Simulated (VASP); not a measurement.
# LaCoS3 (Pm-3m) in VASP: a series of runs

One crystal, LaCoS3, is run at these levels: LDA; tasks: single point, relaxation of cell and atoms.

Everything below comes from runs of VASP 6.6.1. Logs are shortened: lines on timing, memory, paths and dates and some standing lists are left out, and cuts for length are marked.

### Step 1. Starting point

The structure is cubic, space group Pm-3m (No. 221). Conventional cell: a = 4.416 Å, b = 4.416 Å, c = 4.416 Å, α = 90.00°, β = 90.00°, γ = 90.00°. Around La (site symmetry m-3m) lie 12 S at 3.12 Å. Co (site symmetry m-3m) is surrounded by 6 S at 2.21 Å. Around S (site symmetry 4/mmm) lie 2 Co at 2.21 Å.

The cell was built by a generator and needn't be a form met in nature.

### Step 2. Single point, LDA

INCAR

```
SYSTEM = LaCoS3
PREC = Accurate
ENCUT = 520
EDIFF = 1E-7
ISMEAR = -1
SIGMA = 0.02
LREAL = .False.
LASPH = .True.
NELM = 100
ALGO = Normal
ISIF = 2
LWAVE = .False.
LCHARG = .False.
NBANDS = 27
```

KPOINTS

```
regular mesh
0
Gamma
  4 4 4
  0 0 0
```

POSCAR

```
LaCoS3
1.0
    4.4162930456      0.0000000000      0.0000000000
    0.0000000000      4.4162930456      0.0000000000
    0.0000000000      0.0000000000      4.4162930456
La Co S
1 1 3
Direct
    0.0000000000      0.0000000000      0.0000000000
    0.5000000000      0.5000000000      0.5000000000
    0.5000000000      0.5000000000      0.0000000000
    0.5000000000      0.0000000000      0.5000000000
    0.0000000000      0.5000000000      0.5000000000
```

Potentials or basis: VASP PAW LDA potentials, release 64 (La, Co, S).

Run with:

```bash
cat potpaw_LDA.64/La/POTCAR potpaw_LDA.64/Co/POTCAR potpaw_LDA.64/S/POTCAR > POTCAR
mpirun -np 1 vasp_std > vasp.out
```

OUTCAR:

```text
SYSTEM = LaCoS3
   PREC = Accurate
   ENCUT = 520
   EDIFF = 1E-7
   ISMEAR = -1
   LREAL = .False.
   LASPH = .True.
   NELM = 100
   ISIF = 2

 ion  position               nearest neighbor table
   1  0.000  0.000  0.000-   3 3.12   4 3.12   5 3.12   4 3.12   5 3.12   3 3.12   5 3.12   5 3.12
                             3 3.12   4 3.12   4 3.12   3 3.12
   2  0.500  0.500  0.500-   3 2.21   4 2.21   5 2.21   3 2.21   4 2.21   5 2.21
   3  0.500  0.500  0.000-   2 2.21   2 2.21   1 3.12   1 3.12   1 3.12   1 3.12
   4  0.500  0.000  0.500-   2 2.21   2 2.21   1 3.12   1 3.12   1 3.12   1 3.12
   5  0.000  0.500  0.500-   2 2.21   2 2.21   1 3.12   1 3.12   1 3.12   1 3.12

  LATTYP: Found a simple cubic cell.
 ALAT       =     4.4162930456

  Lattice vectors:

 A1 = (   4.4162930456,   0.0000000000,   0.0000000000)
 A2 = (   0.0000000000,   4.4162930456,   0.0000000000)
 A3 = (   0.0000000000,   0.0000000000,   4.4162930456)

Analysis of symmetry for initial positions (statically):
=====================================================================
 Subroutine PRICEL returns:
 Original cell was already a primitive cell.

 Routine SETGRP: Setting up the symmetry group for a
 simple cubic supercell.

 Subroutine GETGRP returns: Found 48 space group operations
 (whereof 48 operations were pure point group operations)
 out of a pool of 48 trial point group operations.

The static configuration has the point symmetry O_h .

Analysis of symmetry for dynamics (positions and initial velocities):
=====================================================================
 Subroutine PRICEL returns:
 Original cell was already a primitive cell.

 Routine SETGRP: Setting up the symmetry group for a
 simple cubic supercell.

 Subroutine GETGRP returns: Found 48 space group operations
 (whereof 48 operations were pure point group operations)
 out of a pool of 48 trial point group operations.

The dynamic configuration has the point symmetry O_h .

 Subroutine INISYM returns: Found 48 space group operations
 (whereof 48 operations are pure point group operations),
 and found     1 'primitive' translations

----------------------------------------------------------------------------------------

                                     Primitive cell

  volume of cell :      86.1338

  direct lattice vectors                    reciprocal lattice vectors
     4.416293046  0.000000000  0.000000000     0.226434249  0.000000000  0.000000000
     0.000000000  4.416293046  0.000000000     0.000000000  0.226434249  0.000000000
     0.000000000  0.000000000  4.416293046     0.000000000  0.000000000  0.226434249

  length of vectors
     4.416293046  4.416293046  4.416293046     0.226434249  0.226434249  0.226434249

  position of ions in fractional coordinates (direct lattice)
     0.000000000  0.000000000  0.000000000
     0.500000000  0.500000000  0.500000000
     0.500000000  0.500000000  0.000000000
     0.500000000  0.000000000  0.500000000
     0.000000000  0.500000000  0.500000000

  ion indices of the primitive-cell ions
   primitive index   ion index
                 1           1
                 2           2
                 3           3
                 4           4
                 5           5

----------------------------------------------------------------------------------------

 KPOINTS: regular mesh

Automatic generation of k-mesh.
 Grid dimensions read from file:
 generate k-points for:    4    4    4

 Generating k-lattice:

  Cartesian coordinates                     Fractional coordinates (reciprocal lattice)
     0.056608562  0.000000000  0.000000000     0.250000000  0.000000000  0.000000000
     0.000000000  0.056608562  0.000000000     0.000000000  0.250000000  0.000000000
     0.000000000  0.000000000  0.056608562     0.000000000  0.000000000  0.250000000

  Length of vectors
     0.056608562  0.056608562  0.056608562

  Shift w.r.t. Gamma in fractional coordinates (k-lattice)
     0.000000000  0.000000000  0.000000000

 Subroutine IBZKPT returns following result:
 ===========================================

 Found     10 irreducible k-points:

 Following reciprocal coordinates:
            Coordinates               Weight
  0.000000  0.000000  0.000000      1.000000
  0.250000  0.000000  0.000000      6.000000
  0.500000  0.000000  0.000000      3.000000
  0.250000  0.250000  0.000000     12.000000
  0.500000  0.250000  0.000000     12.000000
  0.500000  0.500000  0.000000      3.000000
  0.250000  0.250000  0.250000      8.000000
  0.500000  0.250000  0.250000     12.000000
  0.500000  0.500000  0.250000      6.000000
  0.500000  0.500000  0.500000      1.000000
   k-points           NKPTS =     10   k-points in BZ     NKDIM =     10   number of bands    NBANDS=     27
   number of dos      NEDOS =    301   number of ions     NIONS =      5
   total plane-waves  NPLWV =  46656
   dimension x,y,z NGX =    36 NGY =   36 NGZ =   36
   dimension x,y,z NGXF=    72 NGYF=   72 NGZF=   72
   ions per type =               1   1   3
   NGX,Y,Z   is equivalent  to a cutoff of  13.55, 13.55, 13.55 a.u.
   NGXF,Y,Z  is equivalent  to a cutoff of  27.10, 27.10, 27.10 a.u.
 SYSTEM =  LaCoS3
   PREC   = accura    normal or accurate (medium, high low for compatibility)
   ISTART =      0    job   : 0-new  1-cont  2-samecut
   ICHARG =      2    charge: 1-file 2-atom 10-const
   ISPIN  =      1    spin polarized calculation?
   LNONCOLLINEAR =      F non collinear calculations
   LSORBIT =      F    spin-orbit coupling
   LASPH  =      T    aspherical Exc in radial PAW
   ENCUT  =  520.0 eV  38.22 Ry    6.18 a.u.   8.21  8.21  8.21*2*pi/ulx,y,z
   NELM   =    100;   NELMIN=  2; NELMDL= -5     # of ELM steps
   EDIFF  = 0.1E-06   stopping-criterion for ELM
   LREAL  =      F    real-space projection
   EDIFFG = 0.1E-05   stopping-criterion for IOM
   NSW    =      0    number of steps for IOM
   IBRION =     -1    ionic relax: 0-MD 1-quasi-New 2-CG
   NFREE  =      0    steps in history (QN), initial steepest desc. (CG)
   ISIF   =      2    stress and relaxation
   ISYM   =      2    0-nonsym 1-usesym 2-fastsym
   POTIM  = 0.5000    time-step for ionic-motion
   TEBEG  =    0.0;   TEEND  =   0.0 temperature during run
   PSTRESS=    0.0 pullay stress
   NELECT =      38.0000    total number of electrons
   NUPDOWN=      -1.0000    fix difference up-down
   EMIN   =  10.00;   EMAX   =-10.00  energy-range for DOS
   EFERMI =   0.00;   METHOD = LEGACY
   ISMEAR =    -1;   SIGMA  =   0.02  broadening in eV -4-tet -1-fermi 0-gaus
   EFERMI_NEDOS =   21; number of points for ismear=-14 and -15
   IALGO  =     38    algorithm
   IMIX   =      4    mixing-type and parameters
     AMIX     =   0.40;   BMIX     =  1.00
     AMIX_MAG =   1.60;   BMIX_MAG =  1.00
  volume/ion in A,a.u.               =      17.23       116.25
  Fermi-wavevector in a.u.,A,eV,Ry     =   1.246268  2.355105 21.132354  1.553184
  Thomas-Fermi vector in A             =   2.380453
   LORBIT       =      0    0 simple, 1 ext, 2 COOP (PROOUT), +10 PAW based schemes
   GGA     = CA    functional components
   LHFCALC =     F    Hartree Fock is set to
   AEXX    =    0.0000 exact exchange contribution
   IVDW    =     0    specifies the selected vdW correction
   LEPSILON=     F    determine dielectric tensor
   LRPA    =     F    only Hartree local field effects (RPA)
 non-spin polarized calculation
  energy-cutoff  :      520.00
  volume of cell :       86.13
 maximum number of plane-waves:      2360
 NGX is ok and might be reduce to    36
   NGX = 17   NGY = 17   NGZ = 17

 number of electron      38.0000009 magnetization

 Free energy of the ion-electron system (eV)
  ---------------------------------------------------
  ext. energy  EPLUGINS =         0.00000000
  ---------------------------------------------------
  free energy    TOTEN  =       -33.49316173 eV

  energy without entropy =      -33.47888060  energy(sigma->0) =      -33.48602117

 E-fermi :   8.5602     XC(G=0): -11.3858

 val. band max:        8.5575857327   @ k =   0.2500   0.0000   0.0000
 cond. band min:       8.5641600690   @ k =   0.0000   0.0000   0.0000
 fundamental gap:      0.0065743363
 Fermi energy:         8.5602346787

 k-point     1 :       0.0000    0.0000    0.0000
  band No.  band energies     occupation
      1     -23.5492      2.00000
      2      -7.3099      2.00000
      3      -7.3099      2.00000
      4      -7.3099      2.00000
      5      -6.0496      2.00000
      6      -3.3174      2.00000
[... 19 lines left out ...]
     26      11.1535      0.00000
     27      11.1541      0.00000

 k-point     2 :       0.2500    0.0000    0.0000
  band No.  band energies     occupation
      1     -23.5428      2.00000
      2      -7.7280      2.00000
      3      -7.2881      2.00000
      4      -7.2881      2.00000
      5      -5.4033      2.00000
      6      -3.5093      2.00000
[... 19 lines left out ...]
     26      11.0135      0.00000
     27      11.1721      0.00000

 k-point     3 :       0.5000    0.0000    0.0000
  band No.  band energies     occupation
      1     -23.5363      2.00000
      2      -8.0128      2.00000
      3      -7.2661      2.00000
      4      -7.2661      2.00000
      5      -4.4273      2.00000
      6      -4.2094      2.00000
[... 19 lines left out ...]
     26      11.0672      0.00000
     27      11.2137      0.00000

 k-point     4 :       0.2500    0.2500    0.0000
  band No.  band energies     occupation
      1     -23.5366      2.00000
      2      -7.7112      2.00000
      3      -7.5202      2.00000
      4      -7.2671      2.00000
      5      -4.9906      2.00000
      6      -3.4722      2.00000
[... 19 lines left out ...]
     26      11.0104      0.00000
     27      11.0384      0.00000
[... 96 lines left out ...]
      4      -7.3866      2.00000
      5      -4.3242      2.00000
      6      -3.8206      2.00000
[... 19 lines left out ...]
     26      11.1099      0.00000
     27      11.3061      0.00000

 k-point     9 :       0.5000    0.5000    0.2500
  band No.  band energies     occupation
      1     -23.5191      2.00000
      2      -7.6155      2.00000
      3      -7.6155      2.00000
      4      -7.3682      2.00000
      5      -4.3036      2.00000
      6      -3.7928      2.00000
[... 19 lines left out ...]
     26      11.1809      0.00000
     27      11.1809      0.00000

 k-point    10 :       0.5000    0.5000    0.5000
  band No.  band energies     occupation
      1     -23.5137      2.00000
      2      -7.5038      2.00000
      3      -7.5038      2.00000
      4      -7.5038      2.00000
      5      -4.0348      2.00000
      6      -4.0348      2.00000
[... 19 lines left out ...]
     26      11.4477      0.00000
     27      12.0230      0.00000

------------------------ aborting loop because EDIFF is reached ----------------------------------------

  FORCE on cell =-STRESS in cart. coord.  units (eV):
  Direction    XX          YY          ZZ          XY          YZ          ZX
  --------------------------------------------------------------------------------------
  -------------------------------------------------------------------------------------
  Total       -0.0385276     -0.0385276     -0.0385276     -0.0000000      0.0000000     -0.0000000
  in kB       -0.7166537     -0.7166537     -0.7166537     -0.0000000      0.0000000     -0.0000000
  external PRESSURE =      -0.7166537 kB  Pullay stress =       0.0000000 kB

 VOLUME and BASIS-vectors are now :
 -----------------------------------------------------------------------------
  energy-cutoff  :      520.00
  volume of cell :       86.13
      direct lattice vectors                 reciprocal lattice vectors
     4.416293046  0.000000000  0.000000000     0.226434249  0.000000000  0.000000000
     0.000000000  4.416293046  0.000000000     0.000000000  0.226434249  0.000000000
     0.000000000  0.000000000  4.416293046     0.000000000  0.000000000  0.226434249

 POSITION                                       TOTAL-FORCE (eV/Angst)
 -----------------------------------------------------------------------------------
      0.00000      0.00000      0.00000         0.000000      0.000000      0.000000
      2.20815      2.20815      2.20815         0.000000      0.000000      0.000000
      2.20815      2.20815      0.00000         0.000000      0.000000      0.000000
      2.20815      0.00000      2.20815         0.000000      0.000000      0.000000
      0.00000      2.20815      2.20815         0.000000      0.000000      0.000000
 -----------------------------------------------------------------------------------
    total drift:                                0.000000      0.000000      0.000000

  FREE ENERGIE OF THE ION-ELECTRON SYSTEM (eV)
  ---------------------------------------------------
  free  energy   TOTEN  =       -33.4931617291 eV

  energy  without entropy=      -33.4788806013  energy(sigma->0) =      -33.48602117
```

Wall time 22 s (1 thread of Intel Xeon Platinum 8488C (Sapphire Rapids), shared host); peak memory 0.18 GiB.

Results:

| Item | Value |
| --- | --- |
| Free energy | -33.4932 eV |
| Pressure | -0.1 GPa |
| Band gap on the k mesh | none (metal or under the smearing width) |

Caveat: the run has no spin polarisation. Spin polarisation is off, so any magnetic state and its effect on volume and gap are missing.

(Continued in part 2 of 2.)
